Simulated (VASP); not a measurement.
All values below come from LDA (Ceperley-Alder, Perdew-Zunger), VASP's LDA PAW potentials (set 64) (plane waves; VASP).

Input for VASP

**POSCAR**
```
KNbO3
1
    3.9574275556     0.0000000000     0.0000000000
    0.0000000000     3.9574275556     0.0000000000
    0.0000000000    -0.0000000000     3.9574275556
K Nb O
1 1 3
Direct
  0.0000000000   0.0000000000   0.0000000000
  0.5000000000   0.5000000000   0.5000000000
  0.0000000000   0.5000000000   0.5000000000
  0.5000000000   0.0000000000   0.5000000000
  0.5000000000   0.5000000000   0.0000000000
```

**KPOINTS**
```
Automatic mesh
0
Gamma
5 5 5
0 0 0
```

**INCAR**
```
SYSTEM = KNbO3
PREC = Accurate
ENCUT = 520
EDIFF = 1E-6
NELM = 100
ALGO = Normal
LREAL = .FALSE.
LASPH = .TRUE.
ISMEAR = 0
SIGMA = 0.05
LMAXMIX = 4
LWAVE = .FALSE.
LCHARG = .FALSE.
IBRION = 2
ISIF = 3
NSW = 60
EDIFFG = -0.02
```

POTCAR, in this order: K_sv Nb_sv O (LDA.64 set). Program: vasp_std.

### Question
Predict the energy per atom (σ→0), volume per atom.

### Answer

```yaml
energy per atom (σ→0): -827.0 kJ/mol of atoms
volume_per_atom: 12.38 Å³/atom
```

**OSZICAR**
```
...
DAV:   1    -0.428564911772E+02   -0.80839E-03   -0.23691E-02   640   0.170E+00    0.206E-01
DAV:   2    -0.428559268461E+02    0.56433E-03   -0.23459E-03   688   0.401E-01    0.808E-02
DAV:   3    -0.428557886014E+02    0.13824E-03   -0.38320E-04   784   0.217E-01    0.428E-02
DAV:   4    -0.428557833090E+02    0.52924E-05   -0.13604E-04   712   0.664E-02    0.272E-02
DAV:   5    -0.428557887063E+02   -0.53973E-05   -0.16798E-05   736   0.245E-02    0.171E-02
DAV:   6    -0.428557926122E+02   -0.39059E-05   -0.98622E-06   824   0.163E-02    0.324E-03
DAV:   7    -0.428557927670E+02   -0.15479E-06   -0.33105E-07   352   0.451E-03
   3 F= -.42855793E+02 E0= -.42855793E+02  d E =-.638826E-04
```

The structure comes from a computed database's KNbO3 entry (Pm-3m); how it stands against other phases isn't given here. This run relaxes it. Symmetry was kept, so distortions that lower it aren't found. The start is the result of an earlier pass.
